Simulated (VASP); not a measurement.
Method: PBE GGA, VASP's PBE PAW potentials (set 64) (plane waves; VASP).

The input files of a VASP run:

**INCAR**
```
ISMEAR  =  0   # Gaussian
ENCUT  =  400   # plane-wave cut-off (eV)
NEDOS  =  1001
SYSTEM  =  FeS2
LWAVE  =  .False.
EDIFF  =  1E-7
LREAL  =  .False.
GGA  =  PE
NELM  =  100   # most electronic steps
NBANDS  =  144
CSHIFT  =  0.1
ALGO  =  Normal   # blocked Davidson
LASPH  =  .True.
LOPTICS  =  .True.
SIGMA  =  0.01   # width (eV)
LMAXMIX  =  4   # l cut-off of mixed one-centre charges
LCHARG  =  .False.
PREC  =  Accurate
```

### POSCAR
```
FeS2
1
    5.4012363228     0.0000000000     0.0000000000
    0.0000000000     5.4012363228     0.0000000000
    0.0000000000     0.0000000000     5.4012363228
Fe S
4 8
Direct
  0.0000000000   0.5000000000   0.5000000000
  0.5000000000   0.0000000000   0.5000000000
  0.0000000000   0.0000000000   0.0000000000
  0.5000000000   0.5000000000   0.0000000000
  0.6169058922   0.8830941078   0.1169058922
  0.1169058922   0.6169058922   0.8830941078
  0.6169058922   0.6169058922   0.6169058922
  0.3830941078   0.3830941078   0.3830941078
  0.8830941078   0.1169058922   0.6169058922
  0.8830941078   0.3830941078   0.1169058922
  0.1169058922   0.8830941078   0.3830941078
  0.3830941078   0.1169058922   0.8830941078
```

### KPOINTS
```
Automatic mesh
0
Gamma
9 9 9
0 0 0
```

POTCAR, in this order: Fe S (PBE.64 set). Program: vasp_std.

The resulting files:

OSZICAR:
```
       N       E                     dE             d eps       ncg     rms          rms(c)
DAV:   1     0.593581702528E+03    0.59358E+03   -0.20087E+04 13000   0.476E+02
DAV:   2    -0.168915161489E+01   -0.59527E+03   -0.51344E+03 13392   0.158E+02
DAV:   3    -0.760511970771E+02   -0.74362E+02   -0.67706E+02 14616   0.578E+01
DAV:   4    -0.784628633018E+02   -0.24117E+01   -0.23872E+01 15440   0.108E+01
DAV:   5    -0.784922592424E+02   -0.29396E-01   -0.29384E-01 15248   0.125E+00    0.393E+01
DAV:   6    -0.987073984911E+02   -0.20215E+02   -0.12476E+01 17352   0.472E+01    0.512E+01
DAV:   7    -0.724732622777E+02    0.26234E+02   -0.14684E+01 17608   0.481E+01    0.128E+01
DAV:   8    -0.722060156839E+02    0.26725E+00   -0.57898E-01 14928   0.166E+00    0.565E+00
DAV:   9    -0.721122524873E+02    0.93763E-01   -0.74671E-02 18872   0.215E+00    0.137E+00
DAV:  10    -0.721137012698E+02   -0.14488E-02   -0.21384E-02 15648   0.407E-01    0.522E-01
DAV:  11    -0.721140286460E+02   -0.32738E-03   -0.86679E-04 16056   0.939E-02    0.214E-01
DAV:  12    -0.721140690903E+02   -0.40444E-04   -0.52408E-05 18712   0.288E-02    0.499E-02
DAV:  13    -0.721140715192E+02   -0.24290E-05   -0.10625E-05 14872   0.928E-03    0.916E-03
DAV:  14    -0.721140716157E+02   -0.96527E-07   -0.10649E-06 15776   0.303E-03    0.548E-03
DAV:  15    -0.721140718533E+02   -0.23751E-06   -0.72827E-08 11560   0.130E-03    0.151E-03
DAV:  16    -0.721140718786E+02   -0.25313E-07   -0.35049E-08  7992   0.570E-04
   1 F= -.72114072E+02 E0= -.72114072E+02  d E =-.199355E-31
 imaginary and real dielectric function
```

File OUTCAR:
```
------------------------ aborting loop because EDIFF is reached ----------------------------------------
  FORCE on cell =-STRESS in cart. coord.  units (eV):
  Direction    XX          YY          ZZ          XY          YZ          ZX
  --------------------------------------------------------------------------------------
  Total        0.1751332      0.1751332      0.1751332      0.0000000     -0.0000000      0.0000000
  in kB        1.7807355      1.7807355      1.7807355      0.0000000     -0.0000000      0.0000000
  external PRESSURE =       1.7807355 kB  Pullay stress =       0.0000000 kB
  volume of cell :      157.57
      direct lattice vectors                 reciprocal lattice vectors
     5.401236323  0.000000000  0.000000000     0.185142797  0.000000000  0.000000000
     0.000000000  5.401236323  0.000000000     0.000000000  0.185142797  0.000000000
     0.000000000  0.000000000  5.401236323     0.000000000  0.000000000  0.185142797
  FREE ENERGIE OF THE ION-ELECTRON SYSTEM (eV)
  ---------------------------------------------------
  free  energy   TOTEN  =       -72.1140718786 eV

  energy  without entropy=      -72.1140718786  energy(sigma->0) =      -72.11407188

 plasma frequency squared (from intraband transitions) (eV^2)
  --------------------------------------------------------------------------------------
       0.000       0.000       0.000
      -0.000       0.000      -0.000
       0.000      -0.000       0.000

 plasma frequency squared (from interband transitions, int dw w eps(2)(w)) (eV^2)
  --------------------------------------------------------------------------------------
     523.888       0.000      -0.000      -0.000      -0.000      -0.000
      -0.000       0.000     523.888       0.000       0.000       0.000
      -0.000       0.000       0.000      -0.000     523.888       0.000
```
(Selected blocks of OUTCAR.)

### OUTCAR
```
 val. band max:        7.9315501768   @ k =   0.4444   0.0000   0.0000

 cond. band min:       8.3787997168   @ k =   0.0000   0.0000   0.0000


 Fermi energy:         8.0109323893

 k-point     1 :       0.0000    0.0000    0.0000
  band No.  band energies     occupation
      1      -8.8864      2.00000
      2      -6.6678      2.00000
      3      -6.6678      2.00000
      4      -6.6678      2.00000
      5      -4.4292      2.00000
      6      -4.4292      2.00000
      7      -4.4292      2.00000
      8      -2.9348      2.00000
      9       1.3382      2.00000
     10       1.3382      2.00000
     11       1.3382      2.00000
     12       2.1348      2.00000
     13       2.1348      2.00000
     14       2.1348      2.00000
     15       2.9838      2.00000
     16       2.9838      2.00000
     17       3.0274      2.00000
     18       3.0274      2.00000
     19       3.0274      2.00000
     20       3.3835      2.00000
     21       4.1696      2.00000
     22       4.1696      2.00000
     23       4.1696      2.00000
     24       4.5106      2.00000
     25       4.5106      2.00000
     26       5.5353      2.00000
     27       5.5353      2.00000
     28       5.5353      2.00000
     29       6.8958      2.00000
     30       6.8958      2.00000
     31       6.8958      2.00000
     32       7.4273      2.00000
     33       7.4273      2.00000
     34       7.5899      2.00000
     35       7.5899      2.00000
     36       7.5899      2.00000
     37       7.6389      2.00000
     38       7.6389      2.00000
     39       7.6389      2.00000
     40       7.8761      2.00000
     41       8.3788      0.00000
     42       9.4599      0.00000
     43       9.4599      0.00000
     44       9.4599      0.00000
     45      10.9980      0.00000
     46      10.9980      0.00000
     47      10.9980      0.00000
     48      11.2736      0.00000
     49      11.2736      0.00000
     50      11.2736      0.00000
     51      11.8825      0.00000
...
```

The dielectric response may not be converged in the k-mesh; for small gaps it tends to come out too large.

The compound is FeS2 in the pyrite structure. It was relaxed first. The run is not spin-polarised, so no magnetic state was tried.
